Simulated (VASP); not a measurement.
Consider the following.

```
CELL_PARAMETERS angstrom
     -1.59957     1.61830     3.99223
      1.59957    -1.61830     3.99223
      1.59957     1.61830    -3.99223
ATOMIC_POSITIONS crystal
  Si 0.66500 0.66500 0.00000
  Si 0.33500 0.33500 0.00000
  W  0.00000 0.03043 0.03043
```

All values below come from PBE GGA, VASP's PBE PAW potentials (set 64) (plane waves; VASP 6.6.1). Settings: 400 eV cut-off, 12×12×12 Γ-centred mesh, first-order Methfessel-Paxton smearing of 0.10 eV, potentials Si W_sv.

Unless said otherwise, spin-orbit coupling is left out, though it shifts the bands of the heavy elements here.

Problem. Estimate the energy per atom (σ→0), pressure, largest force, band gap (on the k-mesh) with the smallest direct gap where there is one.

Solution. 
```yaml
band gap (on the k-mesh): none (metal, semimetal or under 0.01 eV)
energy per atom (σ→0): -796.0 kJ/mol of atoms
pressure: -1.13 GPa
largest_force: 0.989 eV/Å
```

Total energies compare only between runs with the same potentials, cut-off and functional.

The compound is WSi2 in the MoSi2 type structure. The cell was not relaxed at this level.
